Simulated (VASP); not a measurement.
Method: PBE GGA, VASP's PBE PAW potentials (set 64) (plane waves; VASP).

VASP ran on this input.

**KPOINTS**
```
Automatic mesh
0
Gamma
7 7 2
0 0 0
```

### POSCAR
```
AlN
1
    3.1485180000     0.0000000000     0.0000000000
   -1.5742590000     2.7266960000     0.0000000000
    0.0000000000     0.0000000000    15.4496430000
Al N
6 6
Direct
 -0.0278870000  -0.0249940000  -0.0012840000
 -0.0000630000  -0.0025210000   0.4988660000
  0.6528610000   0.3198940000   0.8253740000
  0.3408150000   0.7155380000   0.3292950000
  0.6446270000   0.3383700000   0.1718990000
  0.3732510000   0.6949510000   0.6677170000
  0.0079050000  -0.0431960000   0.8723710000
  0.0075780000  -0.0208460000   0.3727720000
  0.6800740000   0.3201820000   0.7125360000
  0.3574690000   0.6662710000   0.2060800000
  0.6373950000   0.3602060000   0.0458970000
  0.3259750000   0.6761450000   0.5458760000
```

### INCAR
```
SYSTEM = AlN
PREC = Accurate
ENCUT = 400
EDIFF = 1E-6
NELM = 100
ALGO = Normal
LREAL = .FALSE.
LASPH = .TRUE.
ISMEAR = -1
SIGMA = 0.1
GGA = PE
LWAVE = .FALSE.
LCHARG = .FALSE.
ISIF = 2
```

POTCAR, in this order: Al N (PBE.64 set). Program: vasp_std.

The resulting files:

OUTCAR:
```
 ion  position               nearest neighbor table
   1  0.972  0.975  0.999-  11 1.83   7 1.96  11 1.96  11 2.10   5 3.19   3 3.22   3 3.23   5 3.24
                             3 3.26   5 3.27
   2  1.000  0.997  0.499-  12 1.91   8 1.95  12 1.98  12 1.99   6 3.12   4 3.12   4 3.18   6 3.20
                             6 3.23   4 3.27
   3  0.653  0.320  0.825-   9 1.75   7 1.89   7 1.91   7 2.09   6 2.97   6 3.02   6 3.13   1 3.22
                             1 3.23   1 3.26
   4  0.341  0.716  0.329-   8 1.76  10 1.91   8 1.95   8 2.12   5 2.97   5 3.06   5 3.09   2 3.12
                             2 3.18   2 3.27
   5  0.645  0.338  0.172-  10 1.76  10 1.91  11 1.95  10 2.02   4 2.97   4 3.06   4 3.09   1 3.19
                             1 3.24   1 3.27
   6  0.373  0.695  0.668-   9 1.84  12 1.89   9 1.99   9 2.01   3 2.97   3 3.02   2 3.12   3 3.13
                             2 3.20   2 3.23
   7  0.008  0.957  0.872-   3 1.89   3 1.91   1 1.96   3 2.09
   8  0.008  0.979  0.373-   4 1.76   2 1.95   4 1.95   4 2.12
   9  0.680  0.320  0.713-   3 1.75   6 1.84   6 1.99   6 2.01
  10  0.357  0.666  0.206-   5 1.76   4 1.91   5 1.91   5 2.02
  11  0.637  0.360  0.046-   1 1.83   5 1.95   1 1.96   1 2.10
  12  0.326  0.676  0.546-   6 1.89   2 1.91   2 1.98   2 1.99
  LATTYP: Found a hexagonal cell.
 ALAT       =     3.1485180000
 C/A-ratio  =     4.9069571779
 Subroutine PRICEL returns:
 Original cell was already a primitive cell.
 Subroutine GETGRP returns: Found  1 space group operations
The static configuration has the point symmetry C_1 .
The dynamic configuration has the point symmetry C_1 .
 Subroutine INISYM returns: Found  1 space group operations
 Subroutine IBZKPT returns following result:
 Found     50 irreducible k-points:

 Following reciprocal coordinates:
            Coordinates               Weight
  0.000000  0.000000  0.000000      1.000000
  0.142857  0.000000  0.000000      2.000000
  0.000000  0.142857  0.000000      2.000000
 -0.142857  0.142857  0.000000      2.000000
  0.285714  0.000000  0.000000      2.000000
  0.000000  0.285714  0.000000      2.000000
 -0.285714  0.285714  0.000000      2.000000
...
```

OSZICAR:
```
       N       E                     dE             d eps       ncg     rms          rms(c)
DAV:   1     0.169622014762E+03    0.16962E+03   -0.18991E+04  3116   0.110E+03
DAV:   2    -0.860425334644E+02   -0.25566E+03   -0.24371E+03  4175   0.238E+02
DAV:   3    -0.101604661394E+03   -0.15562E+02   -0.15470E+02  3800   0.667E+01
DAV:   4    -0.101796535439E+03   -0.19187E+00   -0.19163E+00  3723   0.820E+00
DAV:   5    -0.101800275196E+03   -0.37398E-02   -0.37392E-02  3794   0.112E+00    0.207E+01
DAV:   6    -0.877027222331E+02    0.14098E+02   -0.63654E+01  3632   0.355E+01    0.763E+00
DAV:   7    -0.877223221396E+02   -0.19600E-01   -0.16230E+00  3832   0.674E+00    0.516E+00
DAV:   8    -0.876736878544E+02    0.48634E-01   -0.16780E-01  3825   0.321E+00    0.689E-01
DAV:   9    -0.876713548055E+02    0.23330E-02   -0.37989E-02  3800   0.109E+00    0.412E-01
DAV:  10    -0.876725671681E+02   -0.12124E-02   -0.92632E-03  3765   0.528E-01    0.170E-01
DAV:  11    -0.876724795059E+02    0.87662E-04   -0.91762E-04  3793   0.239E-01    0.880E-02
DAV:  12    -0.876724564049E+02    0.23101E-04   -0.88262E-04  3765   0.181E-01    0.287E-02
DAV:  13    -0.876724763762E+02   -0.19971E-04   -0.13498E-04  3751   0.754E-02    0.210E-02
DAV:  14    -0.876724696313E+02    0.67449E-05   -0.21385E-05  3758   0.357E-02    0.634E-03
DAV:  15    -0.876724704367E+02   -0.80539E-06   -0.14542E-05  3779   0.225E-02    0.430E-03
DAV:  16    -0.876724704230E+02    0.13655E-07   -0.81280E-07  2040   0.584E-03
   1 F= -.87672470E+02 E0= -.87672470E+02  d E =-.119110E-05
```

OUTCAR:
```
------------------------ aborting loop because EDIFF is reached ----------------------------------------
  FORCE on cell =-STRESS in cart. coord.  units (eV):
  Direction    XX          YY          ZZ          XY          YZ          ZX
  --------------------------------------------------------------------------------------
  Total       -6.0337010     -5.2841056     -4.7641222     -2.0695705      1.0311054     -2.0989076
  in kB      -72.8841369    -63.8293943    -57.5482509    -24.9993928     12.4552451    -25.3537709
  external PRESSURE =     -64.7539273 kB  Pullay stress =       0.0000000 kB
  volume of cell :      132.64
      direct lattice vectors                 reciprocal lattice vectors
     3.148518000  0.000000000  0.000000000     0.317609745  0.183372110  0.000000000
    -1.574259000  2.726696000  0.000000000     0.000000000  0.366744221  0.000000000
     0.000000000  0.000000000 15.449643000     0.000000000  0.000000000  0.064726415
  FREE ENERGIE OF THE ION-ELECTRON SYSTEM (eV)
  ---------------------------------------------------
  free  energy   TOTEN  =       -87.6724704230 eV

  energy  without entropy=      -87.6724692319  energy(sigma->0) =      -87.67246983
```
(Selected blocks of OUTCAR.)

At this cut-off the stress carries a Pulay error, which pulls relaxed volumes low.

The structure was generated: AlN was put into an ordered model structure, which need not be its known phase. The cell was not relaxed at this level.
